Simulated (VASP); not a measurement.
A cell of CdF2 (fluorite) near equilibrium:

```xyz
3
Lattice="0.0000 2.7463 2.7463 2.7463 0.0000 2.7463 2.7463 2.7463 0.0000" Properties=species:S:1:pos:R:3 pbc="T T T"
Cd     2.7463     0.0000     2.7463
F      1.3731     1.3731     1.3731
F      4.1194     4.1194     4.1194
```

All values below come from PBE GGA, VASP's PBE PAW potentials (set 64) (plane waves; VASP).

| run | ΔE (meV/atom) | σxx | σyy | σzz | largest shear component, with its sign (GPa) | largest force (eV/Å) | gap (eV) |
|---|---|---|---|---|---|---|---|
| as it is | 0.0 | -0.22 | -0.22 | -0.22 | 0.00 | 0.000 | 2.87 |
| after one change | 14.9 | 0.23 | 0.80 | 0.23 | -0.84 | 0.601 | 2.86 |
Stress is in GPa, positive when the cell is compressed; gaps are those on the k-mesh, and 0.00 means metallic.

### Question
Which change was made?
A) isotropic strain of -3.0 %
B) isotropic strain of -2.0 %
C) atom 3 (F) moved by -0.150 Å along y
D) atom 3 (F) moved by 0.025 Å along z

### Answer
C, atom 3 (F) moved by -0.150 Å along y

The compound is CdF2 in the fluorite structure.
